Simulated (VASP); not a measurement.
# Ag2WS4 (Cmmm) in VASP: single point with PBE

Aim: the single point of Ag2WS4 with PBE.

Everything below comes from runs of VASP 6.6.1. Logs are shortened: lines on timing, memory, paths and dates and some standing lists are left out, and cuts for length are marked.

## Step 1: The cell of the first run

The typed cell holds 7 atoms: a = 4.256 Å, b = 4.256 Å, c = 6.907 Å, α = 90.00°, β = 90.00°, γ = 90.02°.

The cell was generated, and may not be a known phase.

## Step 2: Single point, PBE

INCAR reads:

```
SYSTEM = Ag2WS4
PREC = Accurate
ENCUT = 500
EDIFF = 1E-6
ISMEAR = 0
SIGMA = 0.15
LREAL = .False.
LASPH = .True.
NELM = 120
ALGO = Normal
ISIF = 2
LWAVE = .False.
LCHARG = .False.
GGA = PE
NBANDS = 39
GGA_COMPAT = .False.
```

KPOINTS reads:

```
regular mesh
0
Gamma
  3 3 2
  0 0 0
```

POSCAR reads:

```
Ag2WS4
1.0
    3.0089952625     -3.0097876107      0.0000000000
    3.0089952625      3.0097876107      0.0000000000
    0.0000000000      0.0000000000      6.9068539941
Ag W S
2 1 4
Direct
    0.0000000000      0.0000000000      0.5000000000
    0.0000000000      0.0000000000      0.0000000000
    0.5000000000      0.5000000000      0.5000000000
    0.0000000000      0.5000000000      0.2696306975
    0.5000000000      0.0000000000      0.7303693025
    0.0000000000      0.5000000000      0.7303693025
    0.5000000000      0.0000000000      0.2696306975
```

Potentials or basis: VASP PAW PBE potentials, release 64 (Ag, W_sv, S).

The run is started by

```console
> cat potpaw_PBE.64/Ag/POTCAR potpaw_PBE.64/W_sv/POTCAR potpaw_PBE.64/S/POTCAR > POTCAR
> mpirun -np 1 vasp_std > vasp.out
```

OUTCAR:

```text
SYSTEM = Ag2WS4
   PREC = Accurate
   ENCUT = 500
   EDIFF = 1E-6
   ISMEAR = 0
   LREAL = .False.
   LASPH = .True.
   NELM = 120
   ISIF = 2
   GGA = PE

 ion  position               nearest neighbor table
   1  0.000  0.000  0.500-   4 2.66   5 2.66   6 2.66   7 2.66   4 2.66   6 2.66   5 2.66   7 2.66
                             3 3.01   3 3.01   3 3.01   3 3.01   2 3.45   2 3.45
   2  0.000  0.000  0.000-   4 2.83   5 2.83   6 2.83   7 2.83   4 2.83   6 2.83   5 2.83   7 2.83
                             1 3.45   1 3.45
   3  0.500  0.500  0.500-   4 2.66   5 2.66   6 2.66   7 2.66   5 2.66   7 2.66   4 2.66   6 2.66
                             1 3.01   1 3.01   1 3.01   1 3.01
   4  0.000  0.500  0.270-   1 2.66   3 2.66   1 2.66   3 2.66   2 2.83   2 2.83
   5  0.500  0.000  0.730-   1 2.66   3 2.66   3 2.66   1 2.66   2 2.83   2 2.83
   6  0.000  0.500  0.730-   1 2.66   3 2.66   1 2.66   3 2.66   2 2.83   2 2.83
   7  0.500  0.000  0.270-   1 2.66   3 2.66   3 2.66   1 2.66   2 2.83   2 2.83

  LATTYP: Found a base centered orthorhombic cell.
 ALAT       =     6.0179905250
 B/A-ratio  =     1.0002633265
 C/A-ratio  =     1.1477010416

  Lattice vectors:

 A1 = (   3.0089952625,  -3.0097876107,   0.0000000000)
 A2 = (   3.0089952625,   3.0097876107,   0.0000000000)
 A3 = (   0.0000000000,   0.0000000000,   6.9068539941)

Analysis of symmetry for initial positions (statically):
=====================================================================
 Subroutine PRICEL returns:
 Original cell was already a primitive cell.

 Routine SETGRP: Setting up the symmetry group for a
 base centered orthorhombic supercell.

 Subroutine GETGRP returns: Found  8 space group operations
 (whereof  8 operations were pure point group operations)
 out of a pool of  8 trial point group operations.

The static configuration has the point symmetry D_2h.

Analysis of symmetry for dynamics (positions and initial velocities):
=====================================================================
 Subroutine PRICEL returns:
 Original cell was already a primitive cell.

 Routine SETGRP: Setting up the symmetry group for a
 base centered orthorhombic supercell.

 Subroutine GETGRP returns: Found  8 space group operations
 (whereof  8 operations were pure point group operations)
 out of a pool of  8 trial point group operations.

The dynamic configuration has the point symmetry D_2h.

[... 93 lines left out ...]
   EDIFFG = 0.1E-04   stopping-criterion for IOM
   NSW    =      0    number of steps for IOM
   IBRION =     -1    ionic relax: 0-MD 1-quasi-New 2-CG
   NFREE  =      0    steps in history (QN), initial steepest desc. (CG)
   ISIF   =      2    stress and relaxation
   ISYM   =      2    0-nonsym 1-usesym 2-fastsym
   POTIM  = 0.5000    time-step for ionic-motion
   TEBEG  =    0.0;   TEEND  =   0.0 temperature during run
   PSTRESS=    0.0 pullay stress
   NELECT =      60.0000    total number of electrons
   NUPDOWN=      -1.0000    fix difference up-down
   EMIN   =  10.00;   EMAX   =-10.00  energy-range for DOS
   EFERMI =   0.00;   METHOD = LEGACY
   ISMEAR =     0;   SIGMA  =   0.15  broadening in eV -4-tet -1-fermi 0-gaus
   EFERMI_NEDOS =   21; number of points for ismear=-14 and -15
   IALGO  =     38    algorithm
   IMIX   =      4    mixing-type and parameters
     AMIX     =   0.40;   BMIX     =  1.00
     AMIX_MAG =   1.60;   BMIX_MAG =  1.00
  volume/ion in A,a.u.               =      17.87       120.61
  Fermi-wavevector in a.u.,A,eV,Ry     =   1.281453  2.421595 22.342426  1.642122
  Thomas-Fermi vector in A             =   2.413822
   LORBIT       =      0    0 simple, 1 ext, 2 COOP (PROOUT), +10 PAW based schemes
   GGA     = PE    functional components
   LHFCALC =     F    Hartree Fock is set to
   AEXX    =    0.0000 exact exchange contribution
   IVDW    =     0    specifies the selected vdW correction
   LEPSILON=     F    determine dielectric tensor
   LRPA    =     F    only Hartree local field effects (RPA)
 non-spin polarized calculation
 Gauss-broadening in eV      SIGMA  =   0.15
  energy-cutoff  :      500.00
  volume of cell :      125.10
 maximum number of plane-waves:      3201
   NGX = 15   NGY = 15   NGZ = 25

 number of electron      59.9999998 magnetization

 Free energy of the ion-electron system (eV)
  ---------------------------------------------------
  ext. energy  EPLUGINS =         0.00000000
  ---------------------------------------------------
  free energy    TOTEN  =       -33.15139825 eV

  energy without entropy =      -33.10052325  energy(sigma->0) =      -33.12596075

 E-fermi :   7.2299     XC(G=0): -11.0021

 val. band max:        7.1530381471   @ k =  -0.3333   0.3333   0.5000
 cond. band min:       7.3137545081   @ k =   0.3333   0.3333   0.0000
 fundamental gap:      0.1607163610
 Fermi energy:         7.2298933339

 k-point     1 :       0.0000    0.0000    0.0000
  band No.  band energies     occupation
      1     -67.7299      2.00000
      2     -31.9084      2.00000
      3     -31.9081      2.00000
      4     -31.7382      2.00000
      5      -7.8411      2.00000
      6      -6.6042      2.00000
[... 325 lines left out ...]
     38      12.0585      0.00000
     39      13.7415      0.00000

------------------------ aborting loop because EDIFF is reached ----------------------------------------

  FORCE on cell =-STRESS in cart. coord.  units (eV):
  Direction    XX          YY          ZZ          XY          YZ          ZX
  --------------------------------------------------------------------------------------
  -------------------------------------------------------------------------------------
  Total       -0.0200167     -0.0501710     -0.2315403      0.0000000      0.0000000      0.0000000
  in kB       -0.2563518     -0.6425338     -2.9653058      0.0000000      0.0000000      0.0000000
  external PRESSURE =      -1.2880638 kB  Pullay stress =       0.0000000 kB

 VOLUME and BASIS-vectors are now :
 -----------------------------------------------------------------------------
  energy-cutoff  :      500.00
  volume of cell :      125.10
      direct lattice vectors                 reciprocal lattice vectors
     3.008995263 -3.009787611  0.000000000     0.166168424 -0.166124679  0.000000000
     3.008995263  3.009787611  0.000000000     0.166168424  0.166124679  0.000000000
     0.000000000  0.000000000  6.906853994     0.000000000  0.000000000  0.144783718

 POSITION                                       TOTAL-FORCE (eV/Angst)
 -----------------------------------------------------------------------------------
      0.00000      0.00000      3.45343         0.000000      0.000000      0.000000
      0.00000      0.00000      0.00000         0.000000      0.000000      0.000000
      3.00900      0.00000      3.45343         0.000000     -0.000000      0.000000
      1.50450      1.50489      1.86230        -0.000000      0.000000      0.040518
      1.50450     -1.50489      5.04455        -0.000000      0.000000     -0.040518
      1.50450      1.50489      5.04455         0.000000      0.000000     -0.040518
      1.50450     -1.50489      1.86230        -0.000000      0.000000      0.040518
 -----------------------------------------------------------------------------------
    total drift:                                0.000000      0.000000     -0.000000

  FREE ENERGIE OF THE ION-ELECTRON SYSTEM (eV)
  ---------------------------------------------------
  free  energy   TOTEN  =       -33.1513982520 eV

  energy  without entropy=      -33.1005232533  energy(sigma->0) =      -33.12596075
```

OSZICAR:

```text
N       E                     dE             d eps       ncg     rms          rms(c)
DAV:   1     0.451834239854E+03    0.45183E+03   -0.30000E+04   688   0.144E+03
DAV:   2    -0.625683422264E+01   -0.45809E+03   -0.44035E+03   681   0.354E+02
DAV:   3    -0.360363126993E+02   -0.29779E+02   -0.28905E+02   777   0.849E+01
DAV:   4    -0.367182674359E+02   -0.68195E+00   -0.67924E+00   722   0.134E+01
DAV:   5    -0.367355259589E+02   -0.17259E-01   -0.17252E-01   764   0.214E+00    0.253E+01
DAV:   6    -0.364023683254E+02    0.33316E+00   -0.37836E+01   647   0.316E+01    0.192E+01
DAV:   7    -0.336510633095E+02    0.27513E+01   -0.23579E+01   669   0.223E+01    0.125E+01
DAV:   8    -0.331996340468E+02    0.45143E+00   -0.15360E+00   695   0.931E+00    0.450E+00
DAV:   9    -0.331530644346E+02    0.46570E-01   -0.25197E-01   737   0.431E+00    0.108E+00
DAV:  10    -0.331514316488E+02    0.16328E-02   -0.25709E-02   719   0.138E+00    0.525E-01
DAV:  11    -0.331512370817E+02    0.19457E-03   -0.28154E-03   715   0.320E-01    0.267E-01
DAV:  12    -0.331513830149E+02   -0.14593E-03   -0.69713E-04   704   0.198E-01    0.690E-02
DAV:  13    -0.331513731896E+02    0.98253E-05   -0.10313E-04   738   0.831E-02    0.282E-02
DAV:  14    -0.331513901709E+02   -0.16981E-04   -0.27292E-05   740   0.270E-02    0.149E-02
DAV:  15    -0.331513965870E+02   -0.64161E-05   -0.53852E-06   729   0.115E-02    0.332E-03
DAV:  16    -0.331513980309E+02   -0.14439E-05   -0.10480E-06   534   0.488E-03    0.167E-03
DAV:  17    -0.331513982520E+02   -0.22112E-06   -0.27033E-07   481   0.236E-03
   1 F= -.33151398E+02 E0= -.33125961E+02  d E =-.508750E-01
```

stdout:

```text
POSCAR found type information on POSCAR AgW S
 POSCAR found :  3 types and       7 ions
 scaLAPACK will be used
 LDA part: xc-table for (Slater+PW92), standard interpolation
 POSCAR, INCAR and KPOINTS ok, starting setup
 FFT: planning ... GRIDC
 FFT: planning ... GRID_SOFT
 FFT: planning ... GRID
 WAVECAR not read
 entering main loop
```

Run time: 56 s. Hardware: 1 thread of Intel Xeon 8481C, shared host; peak memory 0.23 GiB.

What came out:

```yaml
Free_energy: -33.1514 eV
Pressure: -0.1 GPa
Largest_force: 0.041 eV/Å
Band_gap_on_the_k_mesh: zero (bands 30 and 31 overlap by 0.79 eV)
```

Forces on the atoms (eV/Å):
```
Ag   0.000  0.000  0.000
Ag   0.000  0.000  0.000
W    0.000  0.000  0.000
S    0.000  0.000  0.041
S    0.000  0.000 -0.041
S    0.000  0.000 -0.041
S    0.000  0.000  0.041
```

Stress tensor (GPa, compression positive):
```
-0.03  0.00  0.00
 0.00 -0.06  0.00
 0.00  0.00 -0.30
```

Levels at points of the mesh, in eV from the Fermi level:
```
           k point  band 25  band 26  band 27  band 28  band 29  band 30  band 31  band 32  band 33  band 34
(0.00, 0.00, 0.00)    -2.02    -1.36    -0.69    -0.69    -0.54     0.22     0.36     0.37     2.49     2.98
(0.00, 0.00, 0.50)    -2.44    -0.77    -0.63    -0.62    -0.41    -0.40    -0.37     0.22     2.80     2.80
```

Caveat: the k points lie up to 0.49 Å⁻¹ apart, too coarse for converged energies and pressures of a metal; spin-orbit coupling is left out, which moves the levels of the heavy elements.

The gap in the log of VASP goes by the Fermi energy; the results here count the filled bands.